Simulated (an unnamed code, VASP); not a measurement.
## SnO2: VASP beside the unnamed code

Aim: how closely do two programs agree when they are given the same cell, functional and k mesh? The cell is taken from a series of runs on this material, whose earlier steps may have relaxed, scaled, displaced or heated it; both programs get it as it stands.

Method: plane waves, with VASP 6.6.1 beside it; PBE, in the unnamed code.

## 1. The structure

The cell holds 3 atoms: 1 Sn and 2 O. Its edges and angles: a = 3.102 Å, b = 3.102 Å, c = 28.700 Å, α = 90.0°, β = 90.0°, γ = 120.0°. Vacuum lies along c.

## 2. The unnamed code: zone-centre phonons, PBE

The unnamed code runs on its default PAW (the set named soft_2) files.

Second derivatives magnify differences that forces hide, and they need a tight electronic threshold.

Input file input.yaml:

```yaml
crystal:
  lattice:
    - [3.1019443762, 0.0, 0.0]
    - [-1.5509721881, 2.6863626309, 0.0]
    - [0.0, 0.0, 28.7]
  atoms:
    - { symbol: Sn, position: [0.3333333333, 0.6666666667, 0.3484320557] }
    - { symbol: O, position: [0.6666666667, 0.3333333333, 0.3913020119] }
    - { symbol: O, position: [0.6666666667, 0.3333333333, 0.3055620995] }
  periodic: [true, true, false]
kpoints:
  mp_grid: { grid: [12, 12, 1] }
hamiltonian:
  xc: pbe
scf:
  occupations: { method: fixed }
output:
  eigenvalues: true
phonons:
  method: dfpt
  dielectric: true
  raman: true
```

Command:

```console
$ dft run input.yaml --threads 4 --pin off --max-ram 14336MiB --backend cpu --events-out ev --progress --plain --runs-dir out
```

Numbers of over 12 decimals in the logs are rounded to 6 here.

Output:

```text
Warning: phonons.dielectric: true without phonons.rigid_motions: the static dielectric tensor ε⁰ will be withheld (ε∞, Z* and the rows of modes are given); for a crystal or a slab, whose only rigid motions are the translations, set phonons.rigid_motions: translations
Warning: crystal.symmetry: narrowed to the stabiliser of the run's FFT grids — unitary ops 12 → 6. A phonons.method: dfpt run fills in the rows of the dynamical matrix that it does not solve by its symmetry operations, which is exact only for operations that map its FFT grids onto themselves: filled in by any other, the frequencies could depend on the order in which like atoms are typed, or, by more than the grids' own error, on where the crystal sits among the grids' points. Excluded: 6 operations. The run can therefore solve more perturbations, solve them on more k-points, or both, and cost more. [rest of the remark cut]
Engine: dft, aarch64-unknown-linux-gnu
Pseudopotentials: kind: paw
Pseudopotential: Sn, paw, valence charge 14, recommended cutoff 420 eV (normal), Sn.paw
Pseudopotential: O, paw, valence charge 6, recommended cutoff 420 eV (normal), O.paw
Functional definition: PBE
  parameter kappa = 0.804
  parameter beta = 0.066725
  exchange = pbe_x(kappa = kappa, mu = beta*pi^2/3)
  correlation = pbe_c(beta = beta)
Crystal: 3 atoms, lattice volume = 239.156 Å³
Basis set: ecut = 420 eV, 4631 PW (Γ), exchange–correlation on 48×48×384 points (8 copies of the dense FFT grid, shifted against one another)
Bands: 17, of which v1, the nominal top of the filled ones, is band 13 counted from 1 (12 counted from 0)
Symmetry: 12 space group operations
k-points: 43 of 144 (irreducible under 2 space group operations, time reversal used)
Non-local potential: Sn, projectors of the file, l = 0: 2, l = 1: 2, l = 2: 2, l = 3: 2
Non-local potential: O, projectors of the file, l = 0: 2, l = 1: 2, l = 2: 1
PAW form: soft (Blöchl's): semilocal exchange-correlation on the pseudo side does not see the compensation charge
PAW one-centre angular grid: Sn, 590 points (default); XC on 64 Gauss nodes
PAW one-centre angular grid: O, 110 points (default); XC on 64 Gauss nodes
Initial density: superposition of atomic densities (neutral atoms: chi_scale 0, normalization atom), corrected by the library's trained network
Initial wavefunctions: pseudopotential atomic-orbital guess
Functional: x = pbe(κ = 0.804, μ = 0.219515), c = pbe(β = 0.066725)
SCF iter   1: F=—  HF=-7157.063063 eV  |F-HF|=—  |Δ(HF+E_count)|=         —  Δρ=2.41e-3  dr2=1.04e-2  ethr=1.77e-3  ⟨swp⟩=7.7  Hψ=4711  notcnv=0  defer=83
preconditioner: auto → none  [insulator: Δε(μ)=0.635 eV  Ē_g=18.644 eV  n_scr=16 (ndim 8)  ℏωp=12.2 eV  f_vac=0.812  ε∞_Penn≈1.4]
SCF iter   2: F=—  HF=-7157.060962 eV  |F-HF|=—  |Δ(HF+E_count)|=   2.10e-3  Δρ=1.37e-3  dr2=2.52e-3  ethr=3.99e-5  ⟨swp⟩=3.9  Hψ=2329  notcnv=0  defer=86
SCF iter   3: F=—  HF=-7157.060504 eV  |F-HF|=—  |Δ(HF+E_count)|=   4.57e-4  Δρ=6.13e-4  dr2=6.54e-4  ethr=9.70e-6  ⟨swp⟩=3.8  Hψ=1612  notcnv=0  defer=86
SCF iter   4: F=—  HF=-7157.060436 eV  |F-HF|=—  |Δ(HF+E_count)|=   6.87e-5  Δρ=2.39e-4  dr2=8.62e-5  ethr=2.51e-6  ⟨swp⟩=3.0  Hψ=1394  notcnv=0  defer=86
SCF iter   5: F=—  HF=-7157.060432 eV  |F-HF|=—  |Δ(HF+E_count)|=   3.14e-6  Δρ=6.37e-5  dr2=6.61e-6  ethr=3.31e-7  ⟨swp⟩=3.5  Hψ=1503  notcnv=0  defer=86
SCF iter   6: F=—  HF=-7157.060437 eV  |F-HF|=—  |Δ(HF+E_count)|=   4.81e-6  Δρ=1.44e-5  dr2=3.04e-7  ethr=2.54e-8  ⟨swp⟩=3.2  Hψ=1705  notcnv=0  defer=86
SCF iter   7: F=—  HF=-7157.060494 eV  |F-HF|=—  |Δ(HF+E_count)|=   5.65e-5  Δρ=4.40e-6  dr2=3.02e-8  ethr=1.17e-9  ⟨swp⟩=3.1  Hψ=1660  notcnv=0  defer=86
SCF iter   8: F=—  HF=-7157.060494 eV  |F-HF|=—  |Δ(HF+E_count)|=   1.52e-7  Δρ=8.93e-7  dr2=1.22e-9  ethr=1.16e-10  ⟨swp⟩=3.1  Hψ=1692  notcnv=0  defer=86
SCF iter   9: F=-7157.060494 eV  HF=-7157.060494 eV  |F-HF|=6.37e-11  |Δ(HF+E_count)|=  4.11e-10  Δρ=1.02e-7  dr2=1.97e-11  ethr=1.00e-12  ⟨swp⟩=22.7  Hψ=9721  notcnv=0
SCF 1 converged in 9 iterations: F = -7157.060494 eV  dr2 = 1.97e-11
  greatest PAW one-centre occupation: 0.994 electrons in one spin orbital (limit 2), on the Sn atom at site 0 (counted from 0), in its partial waves of l = 2
DFPT response loops at Γ: preconditioner auto → none (the input reference at scf.mixing.eps_inf says where Resta's filter doesn't serve); β = 0.50; Broyden in place of MSR1
── the response to a field inside a basis, on 16×16×2 k-points: an SCF that follows is theirs, and a resumed run solves both again ──
Bands: 14, of which v1, the nominal top of the filled ones, is band 13 counted from 1 (12 counted from 0)
k-points: 136
Initial density: handed on by an earlier stage of this run
Initial wavefunctions: pseudopotential atomic-orbital guess (no wavefunctions were taken with the density)
Eigensolver: Dense (136 Hₖ)
SCF iter   1: F=—  HF=-7157.060585 eV  |F-HF|=—  |Δ(HF+E_count)|=         —  Δρ=1.92e-4  dr2=1.64e-5  ethr=1.00e-1
preconditioner: auto → none  [insulator: Δε(μ)=0.691 eV  Ē_g=15.023 eV  n_scr=16 (ndim 8)  ℏωp=12.2 eV  f_vac=0.810  ε∞_Penn≈1.7]
SCF iter   2: F=—  HF=-7157.060590 eV  |F-HF|=—  |Δ(HF+E_count)|=   5.31e-6  Δρ=8.46e-5  dr2=6.13e-6  ethr=6.31e-8
SCF iter   3: F=—  HF=-7157.060592 eV  |F-HF|=—  |Δ(HF+E_count)|=   2.16e-6  Δρ=4.70e-5  dr2=2.23e-6  ethr=2.36e-8
SCF iter   4: F=—  HF=-7157.060592 eV  |F-HF|=—  |Δ(HF+E_count)|=   9.41e-8  Δρ=5.97e-6  dr2=3.69e-8  ethr=8.57e-9
SCF iter   5: F=—  HF=-7157.060592 eV  |F-HF|=—  |Δ(HF+E_count)|=   1.43e-8  Δρ=1.71e-6  dr2=2.23e-9  ethr=1.42e-10
SCF iter   6: F=-7157.060592 eV  HF=-7157.060592 eV  |F-HF|=1.27e-11  |Δ(HF+E_count)|=   1.60e-9  Δρ=1.24e-7  dr2=2.47e-11  ethr=8.59e-12
SCF 1 converged in 6 iterations: F = -7157.060592 eV  dr2 = 2.47e-11
DFPT response loops at Γ: mixed as the last ones told, above
DFPT response loops at Γ: mixed as the last ones told, above
SCF converged after 9 iterations
Free energy (F): -7157.060494 eV
Harris-Foulkes:  -7157.060494 eV  (|F-HF|=6.37e-11)
Internal energy: -7157.060494 eV  (E = F + TS)
E sigma→0 (E₀):  -7157.060494 eV
Fermi energy:    -8.450405 eV
--- Per-component energies (eV) ---
  E_band       = -525.967201
  E_kinetic    = 535.434208
  E_local      = -45915.353037  (includes V_loc(G=0)·N_el)
  E_nonlocal   = 66.036340
  E_hartree    = 22753.952000
  E_xc         = -527.015343
  E_vxc        = -281.025209  (∫ρ·V_xc dr)
  E_paw        = -4460.100892  (= ΣΔE_a)
  E_vpaw       = -438.967907  (= ΣTr[D̂ρ^β])
  E_aug_tail   = 0.004663  (compensation charges beyond the density's cutoff)
  E_ewald      = 20389.981567
  E_smearing   = -0.000000  (= −TS)
  E_closure    = 0.000000  (closes the sum)
  Σ components = -7157.060494   (vs F -7157.060494, Δ=0.00e0)
--- Band table (eV; the first three rows and the last of 43) ---
  k-point 0: bands = [... 9 lower, -9.8227, -9.2633, -9.2633, -9.1250, -7.7997, -2.7628, -0.3456, -0.1091]
  k-point 1: bands = [... 9 lower, -9.9161, -9.5296, -9.2754, -9.0819, -7.3833, -2.4279, -0.2230, 0.0343]
  k-point 2: bands = [... 9 lower, -10.1649, -10.1559, -9.3080, -8.9735, -6.6191, -1.6033, -0.1670, 0.2774]
  k-point 42: bands = [... 9 lower, -11.6822, -11.5111, -10.0012, -8.5206, -4.4237, -3.0700, 1.0060, 1.4273]
--- Phonons (Γ-DFPT): 6 representative perturbations + reference, on 43 of 144 k-points (Σ response iterations 27) ---
  ASR residual: 1.982e-4 → 0.000e0 eV/Å²; symmetrization residual: 1.484e-5 eV/Å²
  The last average, over the group as it would stand without the narrowing to the FFT grids, took up to 4.213e-7 eV/Å² of the zone centre's force constants
  ASR residual per site (eV/Å²): 6.93e-5 1.98e-4 1.86e-4
  Γ frequencies (cm⁻¹): -74.79 -74.79 0.00 0.00 0.00 323.57 323.57 512.87 618.95
  ε∞ (high-frequency dielectric tensor):
        1.830296     0.000000    -0.000000
        0.000000     1.830296    -0.000000
       -0.000000    -0.000000     1.120242
  α∞ (the layer's polarisability for a field applied outside it; Å, Gaussian; ε∞ is over the cell's 28.700 Å):
        1.896292     0.000000    -0.000000
        0.000000     1.896292    -0.000000
       -0.000000    -0.000000     0.274616
  ε⁰ (static dielectric tensor): not given — the deck does not say what the cell's rigid motions are, and on a molecule in a box or a wire the rigid rotations would enter the sum over the modes at Γ. For a crystal or a slab, whose only rigid motions are the translations, set phonons.rigid_motions: translations.
  Born effective charges Z* (e; rows j = field, columns β = displacement):
    site 0:
         4.17340   -0.00000   -0.00000
         0.00000    4.17340   -0.00000
        -0.00000   -0.00000    0.55048
    site 1:
        -2.08670    0.00000    0.00000
        -0.00000   -2.08670    0.00000
         0.00000    0.00000   -0.27524
    site 2:
        -2.08670    0.00000    0.00000
        -0.00000   -2.08670    0.00000
         0.00000    0.00000   -0.27524
  Z* charge neutrality: 2.908e-3 e pre-enforcement
  solved inside a basis spanned on kpoints, on 16×16×2 k-points transformed towards the longest dipole: ε∞ is read to err by 4.5e-3, Z* by 1.9e-2 e (field_mesh: kpoints solves on kpoints); Z* is corrected for what the basis lacks
  Raman tensors (in the event stream and the table raman_tensors.tsv): an entry may err by 1.5e-2 Å², one of the second-order susceptibility by 3.7e-3 pm/V (basis, points and sum rule); their sum over the sites missed zero by 1.034e-4 Å² ahead of its enforcement
  optical modes at Γ without the LO–TO term, one row a degenerate level:
      ω (cm⁻¹)  modes    IR ((D/Å)²/amu)  static Raman (Å⁴/amu)  depolarisation
        -74.79      2             0.0000                 0.0015           0.750
        323.57      2            31.8859                61.0799           0.750
        512.87      1             0.2774                 0.0000               —
        618.95      1             0.0000               162.6435           0.103
```

Wall time 5.7 min (4 threads of Arm Neoverse V1, shared host); peak memory 2.2 GiB.

[end of part 1 of 3]

[Lines on the potential files, build, host, timing and source positions are cut from VASP's logs without a mark.]

[Logs are printed without paths, hosts, clocks, repeated set-up lines and the standing remarks that a program may print on its own settings, such as how far it seeks lower states.]

[Hosts, paths, dates, database ids (printed as entryN), source tags and the programs' standing remarks are cut or masked in the printed files.]

[VASP runs that did not converge can be left out without a line of their own.]
